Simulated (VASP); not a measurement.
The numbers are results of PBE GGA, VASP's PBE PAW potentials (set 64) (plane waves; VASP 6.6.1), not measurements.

A VASP calculation is set up with these files.

### INCAR
```
# general
SYSTEM =KBr
PREC   =Normal
ENCUT  =500
LREAL  =.FALSE.
LASPH  =.TRUE.
NBANDS =128

# electronic loop
EDIFF  =1E-8
NELM   =1
ALGO   =Exact

# smearing
ISMEAR =0
SIGMA  =0.01

# functional
GGA    =PE

# output
LWAVE  =.TRUE.
LCHARG =.FALSE.

# other
LOPTICS=.TRUE.
```

**KPOINTS**
```
kpoints
0
G
 6 6 6
0 0 0
```

### POSCAR
```
KBr
1.0
  0.0000000000   3.3000000000   3.3000000000
  3.3000000000   0.0000000000   3.3000000000
  3.3000000000   3.3000000000   0.0000000000
K Br
1 1
Direct
  0.0000000000   0.0000000000   0.0000000000
  0.5000000000   0.5000000000   0.5000000000
```

POTCAR, in this order: K_sv_GW Br_GW (PBE.64 set). Program: vasp_std. Read from the step before: WAVECAR.

The run wrote:

**OUTCAR**
```
 ion  position               nearest neighbor table
   1  0.000  0.000  0.000-
   2  0.500  0.500  0.500-
  LATTYP: Found a face centered cubic cell.
 ALAT       =     6.6000000000
 Subroutine PRICEL returns:
 Original cell was already a primitive cell.
 Subroutine GETGRP returns: Found 48 space group operations
The static configuration has the point symmetry O_h .
The dynamic configuration has the point symmetry O_h .
 Subroutine INISYM returns: Found 48 space group operations
 Subroutine IBZKPT returns following result:
 Found     16 irreducible k-points:

 Following reciprocal coordinates:
            Coordinates               Weight
  0.000000  0.000000  0.000000      1.000000
  0.166667  0.000000  0.000000      8.000000
  0.333333  0.000000  0.000000      8.000000
  0.500000  0.000000  0.000000      4.000000
  0.166667  0.166667  0.000000      6.000000
  0.333333  0.166667  0.000000     24.000000
  0.500000  0.166667  0.000000     24.000000
 -0.333333  0.166667  0.000000     24.000000
 -0.166667  0.166667  0.000000     12.000000
  0.333333  0.333333  0.000000      6.000000
  0.500000  0.333333  0.000000     24.000000
 -0.333333  0.333333  0.000000     12.000000
  0.500000  0.500000  0.000000      3.000000
  0.500000  0.333333  0.166667     24.000000
 -0.333333  0.333333  0.166667     24.000000
 -0.333333  0.500000  0.166667     12.000000
   k-points           NKPTS =     16   k-points in BZ     NKDIM =     16   number of bands    NBANDS=    128
   number of dos      NEDOS =    301   number of ions     NIONS =      2
   total plane-waves  NPLWV =  21952
   dimension x,y,z NGX =    28 NGY =   28 NGZ =   28
   dimension x,y,z NGXF=    56 NGYF=   56 NGZF=   56
   ions per type =               1   1
   PREC   = normal    normal or accurate (medium, high low for compatibility)
   ISTART =      1    job   : 0-new  1-cont  2-samecut
   ICHARG =      0    charge: 1-file 2-atom 10-const
   ISPIN  =      1    spin polarized calculation?
   LNONCOLLINEAR =      F non collinear calculations
   LSORBIT =      F    spin-orbit coupling
   INIWAV =      1    electr: 0-lowe 1-rand  2-diag
   ENCUT  =  500.0 eV  36.75 Ry    6.06 a.u.   8.51  8.51  8.51*2*pi/ulx,y,z
   NELM   =      1;   NELMIN=  2; NELMDL=  0     # of ELM steps
   EDIFF  = 0.1E-07   stopping-criterion for ELM
   LREAL  =      F    real-space projection
   NLSPLINE    = F    spline interpolate recip. space projectors
   LMAXMIX     =    2 max onsite mixed and CHGCAR
   VOSKOWN=      0    Vosko Wilk Nusair interpolation
   EDIFFG = 0.1E-06   stopping-criterion for IOM
   NSW    =      0    number of steps for IOM
   NBLOCK =      1;   KBLOCK =      1    inner block; outer block
   IBRION =     -1    ionic relax: 0-MD 1-quasi-New 2-CG
   NFREE  =      0    steps in history (QN), initial steepest desc. (CG)
   ISIF   =      2    stress and relaxation
   ISYM   =      2    0-nonsym 1-usesym 2-fastsym
   TEIN   =    0.0    initial temperature
   TEBEG  =    0.0;   TEEND  =   0.0 temperature during run
   SMASS  =  -3.00    Nose mass-parameter (am)
   PSTRESS=    0.0 pullay stress
   NELECT =      16.0000    total number of electrons
   EFERMI =   0.00;   METHOD = LEGACY
   ISMEAR =     0;   SIGMA  =   0.01  broadening in eV -4-tet -1-fermi 0-gaus
   IALGO  =     90    algorithm
   LDIAG  =      T    sub-space diagonalisation (order eigenvalues)
   IMIX   =      4    mixing-type and parameters
     AMIX     =   0.40;   BMIX     =  1.00
     AMIX_MAG =   1.60;   BMIX_MAG =  1.00
     AMIN     =   0.10
   GGA     = PE    functional components
   VOSKOWN =     0    Vosko Wilk Nusair interpolation
   LHFCALC =     F    Hartree Fock is set to
...
```

### OSZICAR
```
       N       E                     dE             d eps       ncg     rms          rms(c)
DIA:   1    -0.868479351167E+01   -0.86848E+01    0.00000E+00     0   0.000E+00
   1 F= -.86847935E+01 E0= -.86847935E+01  d E =-.397845-159
 imaginary and real dielectric function
```

**OUTCAR**
```


 plasma frequency squared (from intraband transitions) (eV^2)
  --------------------------------------------------------------------------------------
       0.000      -0.000      -0.000
      -0.000       0.000      -0.000
      -0.000      -0.000       0.000

 plasma frequency squared (from interband transitions, int dw w eps(2)(w)) (eV^2)
  --------------------------------------------------------------------------------------
     274.559       0.000       0.000       0.000       0.000      -0.000
       0.000      -0.000     274.559       0.000      -0.000       0.000
       0.000       0.000      -0.000      -0.000     274.559       0.000
```
(Selected blocks of OUTCAR.)

OUTCAR:
```
 val. band max:       -0.5999772480   @ k =   0.0000   0.0000   0.0000

 cond. band min:       3.8290459614   @ k =   0.0000   0.0000   0.0000



 k-point     1 :       0.0000    0.0000    0.0000
  band No.  band energies     occupation
      1     -28.3734      2.00000
      2     -12.8923      2.00000
      3     -11.8506      2.00000
      4     -11.8506      2.00000
      5     -11.8506      2.00000
      6      -0.6000      2.00000
      7      -0.6000      2.00000
      8      -0.6000      2.00000
      9       3.8290      0.00000
     10       7.0062      0.00000
     11       7.0062      0.00000
     12       7.0062      0.00000
     13       7.8239      0.00000
     14       7.8239      0.00000
     15      10.9933      0.00000
     16      14.2906      0.00000
     17      14.2906      0.00000
     18      14.2906      0.00000
     19      15.0399      0.00000
     20      15.0399      0.00000
     21      15.0399      0.00000
     22      16.6281      0.00000
     23      16.6281      0.00000
     24      20.1794      0.00000
     25      20.1868      0.00000
     26      20.1868      0.00000
     27      20.1868      0.00000
     28      24.0598      0.00000
     29      24.0599      0.00000
     30      24.1934      0.00000
     31      24.1934      0.00000
     32      24.1934      0.00000
     33      24.4827      0.00000
     34      24.4827      0.00000
     35      24.4827      0.00000
     36      27.2391      0.00000
     37      32.3940      0.00000
     38      32.3940      0.00000
     39      32.3940      0.00000
     40      33.4996      0.00000
     41      33.4997      0.00000
     42      33.4997      0.00000
     43      34.4318      0.00000
     44      34.4318      0.00000
     45      34.4318      0.00000
     46      34.6014      0.00000
     47      35.4668      0.00000
     48      35.4668      0.00000
     49      35.4668      0.00000
     50      35.5810      0.00000
     51      35.5810      0.00000
     52      35.6057      0.00000
...
```

This step diagonalises the Hamiltonian once, from the orbitals of the step before, to get many empty bands. It doesn't iterate to self-consistency, so its total energy is only as good as the density it starts from.

The compound is KBr in the rock salt structure. The cell was not relaxed at this level.
